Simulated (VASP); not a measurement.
**MoSb (relaxed from the zinc blende structure, space group F-43m): computed properties**

These are r2SCAN meta-GGA, VASP's PBE PAW potentials (set 64) (plane waves; VASP) values and carry that method's errors.

space group: F-43m (216)
cell: a = b = c = 6.090 Å, α = β = γ = 90.00°
volume per atom: 28.24 Å^3/atom
band gap (over mesh and band path): none (metal, semimetal or under 0.01 eV)
density: 6.40 g/cm³

MoSb is modelled in the cubic space group F-43m (No. 216), the zinc blende structure, Pearson symbol cF8. Cell: a = 6.090 Å, b = 6.090 Å, c = 6.090 Å, α = 90.00°, β = 90.00°, γ = 90.00°. Mo on 4a is coordinated by 4 Sb at 2.637 Å (tetrahedral). Sb on 4d has 4 Mo at 2.637 Å (tetrahedral). (Neighbours: up to the widest gap in distance over summed covalent radii, below 1.35, at either atom; cation-cation and far metal-metal contacts left out.)
(The calculation used a cell of 2 atoms; values per cell refer to that cell.)

Unless said otherwise, spin-orbit coupling is left out, though it shifts the bands of the heavy elements here.

The structure was generated: MoSb was put into the zinc blende type (F-43m), which need not be its known phase. It was relaxed first, which changed the volume by -27 %. Symmetry was kept, so distortions that lower it aren't found. The electron count is odd and the run is not spin-polarised, which forces a metal.
